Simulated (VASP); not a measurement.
# MnO2 (Pyrolusite): structure and properties in VASP, part 7 of 16

Wanted: the relaxed cell of MnO2 (Pyrolusite) and its properties. The start is a cell from a database of measured crystal structures.

VASP 6.6.1, plane waves and PAW; the level of theory is named at each step.

So far, gap on the k-mesh (eV): step 2 (magnetic order: ferromagnetic) 0.127; step 3 (magnetic order: antiferromagnetic within the cell) 0.376; step 6 (magnetic order: antiferromagnetic, q = (1/2, 1/2, 0)) 0.251.

**8. Full relaxation (r2SCAN + rVV10)**

This step: r2SCAN with rVV10, spin-polarised from an antiferromagnetic start; plane waves and PAW (Mn_pv, O) (VASP 6.6.1).

System of this step: MnO2 (Pyrolusite). Symmetry: P4_2/mnm, No. 136, tetragonal system. The conventional cell has a = 4.398 Å, b = 4.398 Å, c = 2.873 Å, α = 90.00°, β = 90.00°, γ = 90.00°. Nearest to Mn lie 6 O at 1.88 to 1.90 Å. O has 3 Mn at 1.88 to 1.90 Å nearest. Farther neighbours and most contacts between anions are not listed.

The start need not lie at this functional's minimum. ISIF = 3 frees volume, shape and positions, and EDIFFG sets the threshold on forces and stress at which the search stops.

The input, INCAR:

```
SYSTEM = MnO2
PREC = Accurate
ENCUT = 520
EDIFF = 1E-06
NELM = 100
ISMEAR = 0
SIGMA = 0.05
LREAL = .FALSE.
ALGO = Normal
METAGGA = R2SCAN
LUSE_VDW = .TRUE.
IVDW_NL = 2
BPARAM = 11.95
CPARAM = 0.0093
LASPH = .TRUE.
NBANDS = 34
ISPIN = 2
MAGMOM = 2.71 -2.71 -0.04 0.04 -0.04 0.04
LMAXMIX = 4
LORBIT = 11
LWAVE = .FALSE.
LCHARG = .FALSE.
KPAR = 8
IBRION = 2
NSW = 60
ISIF = 3
EDIFFG = -0.01
```

The input, POSCAR:

```
MnO2
1.0
    4.3983000000      0.0000000000      0.0000000000
    0.0000000000      4.3983000000      0.0000000000
    0.0000000000      0.0000000000      2.8730000000
Mn O
2 4
Direct
    0.0000000000      0.0000000000      0.0000000000
    0.5000000000      0.5000000000      0.5000000000
    0.3051500000      0.3051500000      0.0000000000
    0.1948500000      0.8051500000      0.5000000000
    0.6948500000      0.6948500000      0.0000000000
    0.8051500000      0.1948500000      0.5000000000
```

The input, KPOINTS:

```
Automatic mesh
0
Gamma
5 5 8
0 0 0
```

PAW data sets: Mn_pv and O (PBE family, release 64).

The run is started by

```
mpirun -np 8 vasp_std
```

Log:

```text
[... set-up lines as in an earlier step ...]
 entering main loop
       N       E                     dE             d eps       ncg     rms          rms(c)
Total rVV10 correction in eV:      1.2169826    50.7297694
Total rVV10 correction in eV:      1.2169826    50.7297694
Total rVV10 correction in eV:      1.2169826    50.7297694
Total rVV10 correction in eV:      1.2169826    50.7297694
Total rVV10 correction in eV:      1.2169826    50.7297694
Total rVV10 correction in eV:      1.2169826    50.7297694
Total rVV10 correction in eV:      1.2169826    50.7297694
Total rVV10 correction in eV:      1.2169826    50.7297694
DAV:   1     0.628585256585E+03    0.62859E+03   -0.28381E+04  4136   0.182E+03
DAV:   2    -0.290911652089E+02   -0.65768E+03   -0.60430E+03  4442   0.528E+02
DAV:   3    -0.921220671592E+02   -0.63031E+02   -0.61648E+02  4328   0.176E+02
DAV:   4    -0.936298627242E+02   -0.15078E+01   -0.15009E+01  4408   0.270E+01
DAV:   5    -0.936496820083E+02   -0.19819E-01   -0.19801E-01  4472   0.332E+00    0.454E+01
Total rVV10 correction in eV:      1.2486558    50.7297652
Total rVV10 correction in eV:      1.2486558    50.7297652
Total rVV10 correction in eV:      1.2486558    50.7297652
Total rVV10 correction in eV:      1.2486558    50.7297652
Total rVV10 correction in eV:      1.2486558    50.7297652
Total rVV10 correction in eV:      1.2486558    50.7297652
Total rVV10 correction in eV:      1.2486558    50.7297652
Total rVV10 correction in eV:      1.2486558    50.7297652
DAV:   6    -0.685910678333E+02    0.25059E+02   -0.84107E+01  4590   0.110E+02    0.430E+01
Total rVV10 correction in eV:      1.2569376    50.7297668
Total rVV10 correction in eV:      1.2569376    50.7297668
Total rVV10 correction in eV:      1.2569376    50.7297668
Total rVV10 correction in eV:      1.2569376    50.7297668
Total rVV10 correction in eV:      1.2569376    50.7297668
Total rVV10 correction in eV:      1.2569376    50.7297668
Total rVV10 correction in eV:      1.2569376    50.7297668
Total rVV10 correction in eV:      1.2569376    50.7297668
DAV:   7    -0.659005710418E+02    0.26905E+01   -0.43556E+01  4136   0.921E+01    0.191E+01
Total rVV10 correction in eV:      1.2694768    50.7297656
Total rVV10 correction in eV:      1.2694768    50.7297656
Total rVV10 correction in eV:      1.2694768    50.7297656
Total rVV10 correction in eV:      1.2694768    50.7297656
Total rVV10 correction in eV:      1.2694768    50.7297656
Total rVV10 correction in eV:      1.2694768    50.7297656
Total rVV10 correction in eV:      1.2694768    50.7297656
Total rVV10 correction in eV:      1.2694768    50.7297656
DAV:   8    -0.641913022335E+02    0.17093E+01   -0.38347E+00  4246   0.239E+01    0.713E+00
Total rVV10 correction in eV:      1.2818495    50.7297657
Total rVV10 correction in eV:      1.2818495    50.7297657
Total rVV10 correction in eV:      1.2818495    50.7297657
Total rVV10 correction in eV:      1.2818495    50.7297657
Total rVV10 correction in eV:      1.2818495    50.7297657
Total rVV10 correction in eV:      1.2818495    50.7297657
Total rVV10 correction in eV:      1.2818495    50.7297657
Total rVV10 correction in eV:      1.2818495    50.7297657
DAV:   9    -0.642127209329E+02   -0.21419E-01   -0.93056E-01  4858   0.122E+01    0.373E+00
Total rVV10 correction in eV:      1.2853736    50.7297658
Total rVV10 correction in eV:      1.2853736    50.7297658
Total rVV10 correction in eV:      1.2853736    50.7297658
Total rVV10 correction in eV:      1.2853736    50.7297658
Total rVV10 correction in eV:      1.2853736    50.7297658
Total rVV10 correction in eV:      1.2853736    50.7297658
Total rVV10 correction in eV:      1.2853736    50.7297658
Total rVV10 correction in eV:      1.2853736    50.7297658
DAV:  10    -0.642219203447E+02   -0.91994E-02   -0.24655E-01  4246   0.469E+00    0.121E+00
Total rVV10 correction in eV:      1.2850427    50.7297658
Total rVV10 correction in eV:      1.2850427    50.7297658
Total rVV10 correction in eV:      1.2850427    50.7297658
Total rVV10 correction in eV:      1.2850427    50.7297658
Total rVV10 correction in eV:      1.2850427    50.7297658
Total rVV10 correction in eV:      1.2850427    50.7297658
Total rVV10 correction in eV:      1.2850427    50.7297658
Total rVV10 correction in eV:      1.2850427    50.7297658
DAV:  11    -0.642213826109E+02    0.53773E-03   -0.20800E-02  4284   0.102E+00    0.540E-01
Total rVV10 correction in eV:      1.2850034    50.7297658
Total rVV10 correction in eV:      1.2850034    50.7297658
Total rVV10 correction in eV:      1.2850034    50.7297658
Total rVV10 correction in eV:      1.2850034    50.7297658
Total rVV10 correction in eV:      1.2850034    50.7297658
Total rVV10 correction in eV:      1.2850034    50.7297658
Total rVV10 correction in eV:      1.2850034    50.7297658
Total rVV10 correction in eV:      1.2850034    50.7297658
DAV:  12    -0.642215533330E+02   -0.17072E-03   -0.23461E-03  4298   0.351E-01    0.257E-01
Total rVV10 correction in eV:      1.2850079    50.7297658
Total rVV10 correction in eV:      1.2850079    50.7297658
Total rVV10 correction in eV:      1.2850079    50.7297658
Total rVV10 correction in eV:      1.2850079    50.7297658
Total rVV10 correction in eV:      1.2850079    50.7297658
Total rVV10 correction in eV:      1.2850079    50.7297658
Total rVV10 correction in eV:      1.2850079    50.7297658
Total rVV10 correction in eV:      1.2850079    50.7297658
DAV:  13    -0.642211821872E+02    0.37115E-03   -0.33194E-04  5050   0.339E-01    0.112E-01
Total rVV10 correction in eV:      1.2851451    50.7297658
Total rVV10 correction in eV:      1.2851451    50.7297658
Total rVV10 correction in eV:      1.2851451    50.7297658
Total rVV10 correction in eV:      1.2851451    50.7297658
Total rVV10 correction in eV:      1.2851451    50.7297658
Total rVV10 correction in eV:      1.2851451    50.7297658
Total rVV10 correction in eV:      1.2851451    50.7297658
Total rVV10 correction in eV:      1.2851451    50.7297658
DAV:  14    -0.642211628988E+02    0.19288E-04   -0.12981E-04  4346   0.133E-01    0.505E-02
Total rVV10 correction in eV:      1.2851645    50.7297658
Total rVV10 correction in eV:      1.2851645    50.7297658
Total rVV10 correction in eV:      1.2851645    50.7297658
Total rVV10 correction in eV:      1.2851645    50.7297658
Total rVV10 correction in eV:      1.2851645    50.7297658
Total rVV10 correction in eV:      1.2851645    50.7297658
Total rVV10 correction in eV:      1.2851645    50.7297658
Total rVV10 correction in eV:      1.2851645    50.7297658
DAV:  15    -0.642211705405E+02   -0.76417E-05   -0.30598E-05  4284   0.910E-02    0.124E-02
[...]
Total rVV10 correction in eV:      1.2676802    50.7297672
Total rVV10 correction in eV:      1.2676802    50.7297672
DAV:   9    -0.642184519344E+02    0.89926E-05   -0.25588E-06  3518   0.146E-02    0.140E-02
Total rVV10 correction in eV:      1.2677879    50.7297672
Total rVV10 correction in eV:      1.2677879    50.7297672
Total rVV10 correction in eV:      1.2677879    50.7297672
Total rVV10 correction in eV:      1.2677879    50.7297672
Total rVV10 correction in eV:      1.2677879    50.7297672
Total rVV10 correction in eV:      1.2677879    50.7297672
Total rVV10 correction in eV:      1.2677879    50.7297672
Total rVV10 correction in eV:      1.2677879    50.7297672
DAV:  10    -0.642184561736E+02   -0.42392E-05   -0.67365E-06  4164   0.180E-02    0.484E-03
Total rVV10 correction in eV:      1.2677780    50.7297672
Total rVV10 correction in eV:      1.2677780    50.7297672
Total rVV10 correction in eV:      1.2677780    50.7297672
Total rVV10 correction in eV:      1.2677780    50.7297672
Total rVV10 correction in eV:      1.2677780    50.7297672
Total rVV10 correction in eV:      1.2677780    50.7297672
Total rVV10 correction in eV:      1.2677780    50.7297672
Total rVV10 correction in eV:      1.2677780    50.7297672
DAV:  11    -0.642184538032E+02    0.23703E-05   -0.14338E-07  2136   0.402E-03    0.173E-03
Total rVV10 correction in eV:      1.2677723    50.7297672
Total rVV10 correction in eV:      1.2677723    50.7297672
Total rVV10 correction in eV:      1.2677723    50.7297672
Total rVV10 correction in eV:      1.2677723    50.7297672
Total rVV10 correction in eV:      1.2677723    50.7297672
Total rVV10 correction in eV:      1.2677723    50.7297672
Total rVV10 correction in eV:      1.2677723    50.7297672
Total rVV10 correction in eV:      1.2677723    50.7297672
DAV:  12    -0.642184535340E+02    0.26922E-06   -0.54046E-08  2120   0.157E-03
Total rVV10 correction in eV:      1.2677637    50.7297672
Total rVV10 correction in eV:      1.2677637    50.7297672
Total rVV10 correction in eV:      1.2677637    50.7297672
Total rVV10 correction in eV:      1.2677637    50.7297672
Total rVV10 correction in eV:      1.2677637    50.7297672
Total rVV10 correction in eV:      1.2677637    50.7297672
Total rVV10 correction in eV:      1.2677637    50.7297672
Total rVV10 correction in eV:      1.2677637    50.7297672
Total rVV10 correction in eV:      1.2677682    50.7297672
Total rVV10 correction in eV:      1.2677682    50.7297672
Total rVV10 correction in eV:      1.2677682    50.7297672
Total rVV10 correction in eV:      1.2677682    50.7297672
Total rVV10 correction in eV:      1.2677682    50.7297672
Total rVV10 correction in eV:      1.2677682    50.7297672
Total rVV10 correction in eV:      1.2677682    50.7297672
Total rVV10 correction in eV:      1.2677682    50.7297672
   2 F= -.64218454E+02 E0= -.64218454E+02  d E =0.271984E-02  mag=    -0.0000
[...]
3 F= -.64229471E+02 E0= -.64229471E+02  d E =-.829736E-02  mag=    -0.0000
[...]
4 F= -.64229470E+02 E0= -.64229470E+02  d E =-.829655E-02  mag=     0.0000
[...]
5 F= -.64229832E+02 E0= -.64229832E+02  d E =-.362467E-03  mag=    -0.0000
 trial-energy change:   -0.000362  1 .order   -0.000392   -0.001577    0.000794
 step:   0.5803(harm=  0.5953)  dis= 0.00173  next Energy=   -64.229973 (dE=-0.503E-03)
 bond charge predicted
       N       E                     dE             d eps       ncg     rms          rms(c)
Total rVV10 correction in eV:      1.2763260    50.7297663
Total rVV10 correction in eV:      1.2763260    50.7297663
Total rVV10 correction in eV:      1.2763260    50.7297663
Total rVV10 correction in eV:      1.2763260    50.7297663
Total rVV10 correction in eV:      1.2763260    50.7297663
Total rVV10 correction in eV:      1.2763260    50.7297663
Total rVV10 correction in eV:      1.2763260    50.7297663
Total rVV10 correction in eV:      1.2763260    50.7297663
DAV:   1    -0.642300410213E+02   -0.20802E-03   -0.48867E-02  4080   0.139E+00    0.123E-01
Total rVV10 correction in eV:      1.2764729    50.7297662
Total rVV10 correction in eV:      1.2764729    50.7297662
Total rVV10 correction in eV:      1.2764729    50.7297662
Total rVV10 correction in eV:      1.2764729    50.7297662
Total rVV10 correction in eV:      1.2764729    50.7297662
Total rVV10 correction in eV:      1.2764729    50.7297662
Total rVV10 correction in eV:      1.2764729    50.7297662
Total rVV10 correction in eV:      1.2764729    50.7297662
DAV:   2    -0.642300054458E+02    0.35576E-04   -0.14475E-03  4228   0.355E-01    0.106E-01
Total rVV10 correction in eV:      1.2765022    50.7297662
Total rVV10 correction in eV:      1.2765022    50.7297662
Total rVV10 correction in eV:      1.2765022    50.7297662
Total rVV10 correction in eV:      1.2765022    50.7297662
Total rVV10 correction in eV:      1.2765022    50.7297662
Total rVV10 correction in eV:      1.2765022    50.7297662
Total rVV10 correction in eV:      1.2765022    50.7297662
Total rVV10 correction in eV:      1.2765022    50.7297662
DAV:   3    -0.642299920169E+02    0.13429E-04   -0.76271E-05  4382   0.146E-01    0.509E-02
Total rVV10 correction in eV:      1.2765513    50.7297662
Total rVV10 correction in eV:      1.2765513    50.7297662
Total rVV10 correction in eV:      1.2765513    50.7297662
Total rVV10 correction in eV:      1.2765513    50.7297662
Total rVV10 correction in eV:      1.2765513    50.7297662
Total rVV10 correction in eV:      1.2765513    50.7297662
Total rVV10 correction in eV:      1.2765513    50.7297662
Total rVV10 correction in eV:      1.2765513    50.7297662
DAV:   4    -0.642299700122E+02    0.22005E-04   -0.56358E-05  4812   0.598E-02    0.184E-02
Total rVV10 correction in eV:      1.2765381    50.7297662
Total rVV10 correction in eV:      1.2765381    50.7297662
Total rVV10 correction in eV:      1.2765381    50.7297662
Total rVV10 correction in eV:      1.2765381    50.7297662
Total rVV10 correction in eV:      1.2765381    50.7297662
Total rVV10 correction in eV:      1.2765381    50.7297662
Total rVV10 correction in eV:      1.2765381    50.7297662
Total rVV10 correction in eV:      1.2765381    50.7297662
DAV:   5    -0.642299722674E+02   -0.22553E-05   -0.90640E-06  4582   0.255E-02    0.110E-02
Total rVV10 correction in eV:      1.2765312    50.7297662
Total rVV10 correction in eV:      1.2765312    50.7297662
Total rVV10 correction in eV:      1.2765312    50.7297662
Total rVV10 correction in eV:      1.2765312    50.7297662
Total rVV10 correction in eV:      1.2765312    50.7297662
Total rVV10 correction in eV:      1.2765312    50.7297662
Total rVV10 correction in eV:      1.2765312    50.7297662
Total rVV10 correction in eV:      1.2765312    50.7297662
DAV:   6    -0.642299718728E+02    0.39465E-06   -0.17405E-06  2596   0.177E-02
Total rVV10 correction in eV:      1.2765322    50.7297662
Total rVV10 correction in eV:      1.2765322    50.7297662
Total rVV10 correction in eV:      1.2765322    50.7297662
Total rVV10 correction in eV:      1.2765322    50.7297662
Total rVV10 correction in eV:      1.2765322    50.7297662
Total rVV10 correction in eV:      1.2765322    50.7297662
Total rVV10 correction in eV:      1.2765322    50.7297662
Total rVV10 correction in eV:      1.2765322    50.7297662
Total rVV10 correction in eV:      1.2765321    50.7297662
Total rVV10 correction in eV:      1.2765321    50.7297662
Total rVV10 correction in eV:      1.2765321    50.7297662
Total rVV10 correction in eV:      1.2765321    50.7297662
Total rVV10 correction in eV:      1.2765321    50.7297662
Total rVV10 correction in eV:      1.2765321    50.7297662
Total rVV10 correction in eV:      1.2765321    50.7297662
Total rVV10 correction in eV:      1.2765321    50.7297662
   6 F= -.64229972E+02 E0= -.64229972E+02  d E =-.501944E-03  mag=     0.0000
 curvature:  -0.31 expect dE=-0.210E-05 dE for cont linesearch -0.149E-06
 trial: gam=-0.02633 g(F)=  0.870E-06 g(S)=  0.582E-05 ort = 0.298E-04 (trialstep = 0.832E+00)
 search vector abs. value=  0.641E-05
 reached required accuracy - stopping structural energy minimisation
```

It took 5 min on 8 MPI ranks of Intel Xeon Platinum 8488C (Sapphire Rapids), shared host; peak memory 3.3 GiB; 40 min of CPU time.

From OUTCAR (step 8):

```text
   NELECT =      50.0000    total number of electrons

 E-fermi :   5.1760

 spin component 1
 k-point     1 :       0.0000    0.0000    0.0000
  band No.  band energies     occupation
    ...
     21       3.0502      1.00000
     22       3.5378      1.00000
     23       4.0715      1.00000
     24       4.1506      1.00000
     25       4.7421      1.00000
     26       5.3650      0.00000
     27       6.1079      0.00000
     28       6.8169      0.00000
     29       7.7908      0.00000
     30       8.7963      0.00000
    ...

 k-point     2 :       0.2000    0.0000    0.0000
  band No.  band energies     occupation
    ...
     21       2.7670      1.00000
     22       3.4713      1.00000
     23       3.6709      1.00000
     24       3.9729      1.00000
     25       4.5689      1.00000
     26       6.0798      0.00000
     27       6.3921      0.00000
     28       6.9907      0.00000
     29       7.7548      0.00000
     30       8.6058      0.00000
    ...

  Total        0.0146158      0.0146158      0.0172132      0.0000000      0.0000000      0.0000000
  in kB        0.4273438      0.4273438      0.5032883      0.0000000      0.0000000      0.0000000
  external PRESSURE =       0.4526586 kB  Pullay stress =       0.0000000 kB

 POSITION                                       TOTAL-FORCE (eV/Angst)
 -----------------------------------------------------------------------------------
      0.00000      0.00000      0.00000        -0.000000     -0.000000      0.000000
      2.18777      2.18777      1.43107        -0.000000     -0.000000      0.000000
      1.33256      1.33256      0.00000        -0.001502     -0.001502      0.000000
      0.85521      3.52033      1.43107         0.001502     -0.001502      0.000000
      3.04298      3.04298      0.00000         0.001502      0.001502      0.000000
      3.52033      0.85521      1.43107        -0.001502      0.001502      0.000000
 -----------------------------------------------------------------------------------
    total drift:                                0.000000      0.000000      0.000000

  FREE ENERGIE OF THE ION-ELECTRON SYSTEM (eV)
  ---------------------------------------------------
  free  energy   TOTEN  =       -64.2299718728 eV

  energy  without entropy=      -64.2299718726  energy(sigma->0) =      -64.22997187

 reached required accuracy - stopping structural energy minimisation

 magnetization (x)
# of ion       s       p       d       tot
------------------------------------------
    1        0.011   0.022   2.662   2.696
    2       -0.011  -0.022  -2.662  -2.696
    3       -0.002  -0.041   0.000  -0.043
    4        0.002   0.041   0.000   0.043
    5       -0.002  -0.041   0.000  -0.043
    6        0.002   0.041   0.000   0.043
--------------------------------------------------
tot          0.000   0.000  -0.000  -0.000

[... 8 parts as in an earlier step ...]

[... 12 further parts left out ...]
```

CONTCAR:

```
MnO2
   1.00000000000000
     4.3755429971419062    0.0000000000000000    0.0000000000000000
    -0.0000000000000000    4.3755429971419062    0.0000000000000000
     0.0000000000000000    0.0000000000000000    2.8621429780020948
  Mn              O
     2     4
Direct
     0.0000000000000000    0.0000000000000000    0.0000000000000000
     0.5000000000000000    0.5000000000000000    0.5000000000000000
     0.3045473266087130    0.3045473266087130    0.0000000000000000
     0.1954526733912871    0.8045473266087130    0.5000000000000000
     0.6954526733912870    0.6954526733912870    0.0000000000000000
     0.8045473266087130    0.1954526733912871    0.5000000000000000
```

The magnetic order is the lowest of the few collinear ones that converged above; longer or canted patterns were not tried. The run keeps the 16 symmetry operations of its start, so it cannot find a distortion of lower symmetry.

The steps of the relaxation:

| step | energy less that of the first step (eV) | largest force (eV/Å) | pressure (GPa) | volume (Å³) |
| --- | --- | --- | --- | --- |
| 1 | 0.0000 | 0.0573 | -3.47 | 55.58 |
| 2 | 0.0027 | 0.1119 | 4.36 | 53.98 |
| 3 | -0.0083 | 0.0835 | 0.05 | 54.83 |
| 4 | -0.0083 | 0.0840 | 0.12 | 54.82 |
| 5 | -0.0087 | 0.0419 | 0.00 | 54.79 |
| 6 | -0.0088 | 0.0021 | 0.05 | 54.80 |

```csv
"conventional cell, symmetrised",before,after,change
a (Å),4.398,4.376,-0.5 %
b (Å),4.398,4.376,-0.5 %
c (Å),2.873,2.862,-0.4 %
volume (Å³/atom),9.26,9.13,-1.4 %
```

The relaxed structure:

```xyz
6
Lattice="4.3755 0.0000 0.0000 0.0000 4.3755 0.0000 0.0000 0.0000 2.8621" Properties=species:S:1:pos:R:3 pbc="T T T"
Mn    0.0000    0.0000    0.0000
Mn    2.1878    2.1878    1.4311
O     1.3326    1.3326    0.0000
O     0.8552    3.5203    1.4311
O     3.0430    3.0430    0.0000
O     3.5203    0.8552    1.4311
```

This step gave:

```yaml
electrons: 50
bands: 34
irreducible_k_points: 30
symmetry_operations: 16
free_energy_toten: -64.2300 eV
fermi_energy: 5.176 eV
pressure: 0.04527 GPa
valence_top_at_k: 0.4, 0.4, 0
least_direct_gap_on_the_k_mesh_within_one_spin: 0.5214 eV
scf_cycles_over_all_ionic_steps: 64
gap_on_the_k_mesh: 0.3834 eV
```

Spin moment in the PAW sphere by atom:

| atom | spin moment in the PAW sphere (μB) |
| --- | --- |
| Mn1 | 2.70 |
| Mn2 | -2.70 |
| O3 | -0.04 |
| O4 | 0.04 |
| O5 | -0.04 |
| O6 | 0.04 |

It ends with a largest force of 0.002 eV/Å and a pressure of 0.05 GPa.

(Part 7 of 16 ends here.)

[Lines on the potential files, build, host, timing and source positions are cut from VASP's logs without a mark.]

[Logs are printed without paths, hosts, clocks, repeated set-up lines and the standing remarks that a program may print on its own settings, such as how far it seeks lower states.]

[Hosts, paths, dates, database ids (printed as entryN), source tags and the programs' standing remarks are cut or masked in the printed files.]

[A measured line is paired with the nearest computed mode of its activity, which favours agreement.]

[In band tables of VASP the shares of atoms and orbitals are scaled to a sum of 1 inside the atoms' spheres.]
